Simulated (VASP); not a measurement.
Data:

```
CELL_PARAMETERS angstrom
      0.00000     2.85672     2.85672
      2.85672     0.00000     2.85672
      2.85672     2.85672     0.00000
ATOMIC_POSITIONS crystal
  Zn 0.00000 0.00000 0.00000
  Se 0.25000 0.25000 0.25000
```

Computed with AM05 GGA, VASP's PBE PAW potentials (set 64) (plane waves; VASP 6.6.1). Run with 520 eV cut-off, 8×8×8 Γ-centred mesh, Gaussian smearing of 0.050 eV, potentials Zn Se.

### Question
The job: ZnSe (zinc blende), 2 atoms, AM05, static run, 520 eV, 8×8×8 Γ-centred mesh. Roughly how much core time does it take on a busy server core?

### Answer
About 30 core-seconds (one run on a shared machine, a rough figure). It had 29 irreducible k-points, 13 bands, up to 1283 plane waves and 14 electronic steps.

The compound is ZnSe in the zinc blende structure. This cell is one point of a volume scan, at 1.03 of the reference volume.
